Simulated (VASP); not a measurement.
```
CELL_PARAMETERS angstrom
      0.00000     9.54072     9.54072
      9.54072     0.00000     9.54072
      9.54072     9.54072     0.00000
ATOMIC_POSITIONS crystal
  Mg 0.08333 0.08333 0.08333
  Mg 0.25000 0.25000 0.25000
  Mg 0.08333 0.08333 0.41667
  Mg 0.25000 0.25000 0.58333
  Mg 0.08333 0.08333 0.75000
  Mg 0.25000 0.25000 0.91667
  Mg 0.08333 0.41667 0.08333
  Mg 0.25000 0.58333 0.25000
  Mg 0.08333 0.41667 0.41667
  Mg 0.08572 0.41193 0.75113
  Mg 0.25000 0.58333 0.91667
  Mg 0.08333 0.75000 0.08333
  Mg 0.25000 0.91667 0.25000
  Mg 0.07982 0.75093 0.41506
  Mg 0.25000 0.91667 0.58333
  Mg 0.08205 0.75650 0.74825
  Mg 0.25000 0.91667 0.91667
  Mg 0.41667 0.08333 0.08333
  Mg 0.58333 0.25000 0.25000
  Mg 0.41667 0.08333 0.41667
  Mg 0.58333 0.25000 0.58333
  Mg 0.41667 0.08333 0.75000
  Mg 0.58333 0.25000 0.91667
  Mg 0.41667 0.41667 0.08333
  Mg 0.58333 0.58333 0.25000
  Mg 0.41434 0.41565 0.41487
  Mg 0.58333 0.58333 0.58333
  Mg 0.41619 0.41405 0.74943
  Mg 0.58333 0.58333 0.91667
  Mg 0.41667 0.75000 0.08333
  Mg 0.58333 0.91667 0.25000
  Mg 0.41532 0.74980 0.41711
  Mg 0.58333 0.91667 0.58333
  Mg 0.41667 0.75000 0.75000
  Mg 0.58333 0.91667 0.91667
  Mg 0.75000 0.08333 0.08333
  Mg 0.91667 0.25000 0.25000
  Mg 0.75000 0.08333 0.41667
  Mg 0.91667 0.25000 0.58333
  Mg 0.75000 0.08333 0.75000
  Mg 0.91667 0.25000 0.91667
  Mg 0.75000 0.41667 0.08333
  Mg 0.91667 0.58333 0.25000
  Mg 0.75000 0.41667 0.41667
  Mg 0.91667 0.58333 0.58333
  Mg 0.75000 0.41667 0.75000
  Mg 0.91667 0.58333 0.91667
  Mg 0.75000 0.75000 0.08333
  Mg 0.91667 0.91667 0.25000
  Mg 0.75000 0.75000 0.41667
  Mg 0.91667 0.91667 0.58333
  Mg 0.75000 0.75000 0.75000
  Mg 0.91667 0.91667 0.91667
  Si 0.00000 0.00000 0.00000
  Si 0.00000 0.00000 0.33333
  Si 0.00000 0.00000 0.66667
  Si 0.00000 0.33333 0.00000
  Si 0.24786 0.58566 0.58326
  Si 0.00000 0.33333 0.33333
  Si 0.00000 0.33333 0.66667
  Si 0.00000 0.66667 0.00000
  Si 0.00000 0.66667 0.33333
  Si 0.00113 0.66140 0.66710
  Si 0.33333 0.00000 0.00000
  Si 0.33333 0.00000 0.33333
  Si 0.33333 0.00000 0.66667
  Si 0.33333 0.33333 0.00000
  Si 0.33333 0.33333 0.33333
  Si 0.33132 0.33695 0.66406
  Si 0.33333 0.66667 0.00000
  Si 0.33099 0.66576 0.33812
  Si 0.33348 0.66666 0.66521
  Si 0.66667 0.00000 0.00000
  Si 0.66667 0.00000 0.33333
  Si 0.66667 0.00000 0.66667
  Si 0.66667 0.33333 0.00000
  Si 0.66667 0.33333 0.33333
  Si 0.66667 0.33333 0.66667
  Si 0.66667 0.66667 0.00000
  Si 0.66667 0.66667 0.33333
  Si 0.66667 0.66667 0.66667
```
Cell charge +1.

Level of theory: PBE GGA, VASP's PBE PAW potentials (set 64) (plane waves; VASP). Numerical set-up: PREC = Normal, LREAL = Auto, ISYM = 0, NELECT = 217.0, EDIFF = 1E-5, 400 eV cut-off, 1×1×1 Γ-centred mesh, Gaussian smearing of 0.050 eV, potentials Mg Si. The cell's moment is fixed (NUPDOWN = 1).

The cell is charged, with a uniform compensating background. The supercell is sampled at Γ alone, which is coarse: total energies, pressure and levels can be off, energies of defects by several tenths of an eV. The run has a spin-polarised start.

### Question
The ions are relaxed. What does this cell relax into?

### Answer

```
CELL_PARAMETERS angstrom
      0.00000     9.54072     9.54072
      9.54072     0.00000     9.54072
      9.54072     9.54072     0.00000
ATOMIC_POSITIONS crystal
  Mg 0.08337 0.08333 0.08345
  Mg 0.25053 0.24967 0.24944
  Mg 0.08313 0.08330 0.41668
  Mg 0.25025 0.25201 0.58337
  Mg 0.08336 0.08331 0.74988
  Mg 0.25029 0.25205 0.91374
  Mg 0.08327 0.41682 0.08305
  Mg 0.24998 0.58369 0.25212
  Mg 0.08317 0.41664 0.41655
  Mg 0.08321 0.41655 0.74998
  Mg 0.25037 0.58374 0.91366
  Mg 0.08336 0.74988 0.08320
  Mg 0.25007 0.91370 0.25233
  Mg 0.08280 0.74993 0.41687
  Mg 0.25020 0.91396 0.58365
  Mg 0.08310 0.75006 0.74990
  Mg 0.24952 0.91686 0.91684
  Mg 0.41651 0.08323 0.08331
  Mg 0.58305 0.25017 0.24999
  Mg 0.41656 0.08327 0.41659
  Mg 0.58033 0.25222 0.58349
  Mg 0.41753 0.08059 0.75090
  Mg 0.58293 0.25024 0.91639
  Mg 0.41641 0.41683 0.08312
  Mg 0.58005 0.58375 0.25235
  Mg 0.41638 0.41670 0.41656
  Mg 0.58020 0.58375 0.58376
  Mg 0.41634 0.41681 0.74961
  Mg 0.58337 0.58278 0.91699
  Mg 0.41747 0.75088 0.08068
  Mg 0.58306 0.91639 0.25017
  Mg 0.41631 0.74990 0.41679
  Mg 0.58348 0.91681 0.58276
  Mg 0.41755 0.75095 0.75096
  Mg 0.58338 0.91683 0.91693
  Mg 0.74988 0.08337 0.08329
  Mg 0.91634 0.24985 0.24980
  Mg 0.74994 0.08339 0.41675
  Mg 0.91626 0.24997 0.58375
  Mg 0.74985 0.08347 0.74973
  Mg 0.91672 0.25001 0.91665
  Mg 0.75003 0.41686 0.08334
  Mg 0.91629 0.58395 0.24963
  Mg 0.74977 0.41678 0.41658
  Mg 0.91867 0.58339 0.58371
  Mg 0.74988 0.41666 0.74986
  Mg 0.91889 0.58352 0.91383
  Mg 0.74999 0.74977 0.08332
  Mg 0.91667 0.91651 0.25000
  Mg 0.74985 0.74974 0.41681
  Mg 0.91873 0.91382 0.58373
  Mg 0.74698 0.75081 0.75111
  Mg 0.91668 0.91669 0.91641
  Si 0.99996 0.99997 0.99998
  Si 0.99979 0.99993 0.33330
  Si 0.99988 0.99997 0.66678
  Si 0.00000 0.33316 0.99995
  Si 0.24971 0.58321 0.58343
  Si 0.99991 0.33336 0.33312
  Si 0.99989 0.33298 0.66684
  Si 0.99999 0.66698 0.99977
  Si 0.99969 0.66683 0.33319
  Si 0.01713 0.66062 0.66101
  Si 0.33343 0.99970 0.99991
  Si 0.33329 0.99982 0.33330
  Si 0.33350 0.99973 0.66688
  Si 0.33338 0.33335 0.99960
  Si 0.33334 0.33336 0.33294
  Si 0.32728 0.35057 0.66079
  Si 0.33340 0.66699 0.99977
  Si 0.32701 0.66079 0.35107
  Si 0.32718 0.66091 0.66082
  Si 0.66673 0.00005 0.99992
  Si 0.66670 0.99998 0.33316
  Si 0.66634 0.99968 0.66701
  Si 0.66662 0.33324 0.99995
  Si 0.66649 0.33329 0.33315
  Si 0.66634 0.33333 0.66670
  Si 0.66628 0.66698 0.99984
  Si 0.66638 0.66683 0.33332
  Si 0.66626 0.66686 0.66706
```
Cell charge +1. The cell ends with 1.00 μB, on the first 30 sites 0.00 0.00 0.00 0.00 0.00 0.00 0.00 0.00 0.00 0.00 0.00 0.00 0.00 0.00 0.00 0.00 0.00 0.00 0.00 0.00 0.00 0.00 0.00 0.00 0.00 0.00 0.00 0.00 0.00 0.00 μB.

### Question
How much energy does the relaxation gain?

### Answer
The energy (σ→0) changes by -3.2 meV/atom, in 9 ionic steps.

| step | E(σ→0) (eV) | max force (eV/Å) | pressure (GPa) | volume (Å³) |
|---|---|---|---|---|
| 1 | -233.8816 | 0.722 | -0.51 | 1736.90 |
| 2 | -233.9694 | 0.562 | -0.60 | 1736.90 |
| 3 | -234.0980 | 0.181 | -0.59 | 1736.90 |
| 4 | -234.0997 | 0.162 | -0.58 | 1736.90 |
| 5 | -234.1212 | 0.086 | -0.58 | 1736.90 |
| 6 | -234.1298 | 0.062 | -0.57 | 1736.90 |
| 7 | -234.1354 | 0.043 | -0.58 | 1736.90 |
| 8 | -234.1369 | 0.034 | -0.58 | 1736.90 |
| 9 | -234.1382 | 0.015 | -0.58 | 1736.90 |

The cell is a supercell of antifluorite Mg2Si (Fm-3m) with a defect, held at fixed lattice vectors: Si_Mg (Si on a Mg site), charge +1.
